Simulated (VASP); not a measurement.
Here is the system:

```
SrSe
1.0
    0.00000     3.13363     3.13363
    3.13363     0.00000     3.13363
    3.13363     3.13363     0.00000
Sr Se
1 1
Direct
  0.00000   0.00000   0.00000
  0.50000   0.50000   0.50000
```

Method: PBEsol GGA, VASP's PBE PAW potentials (set 64) (plane waves; VASP 6.6.1). Run with 520 eV cut-off, 7×7×7 Γ-centred mesh, Gaussian smearing of 0.050 eV, potentials Sr_sv Se.

Task: Give the stress tensor in GPa (positive for a compressed cell).

Result: 
```
-1.26   0.00   0.00
 0.00  -1.26   0.00
 0.00   0.00  -1.26
```
The pressure is its mean diagonal, -1.26 GPa.

The compound is SrSe in the rock salt structure. This cell is one point of a volume scan, at 1.03 of the reference volume.
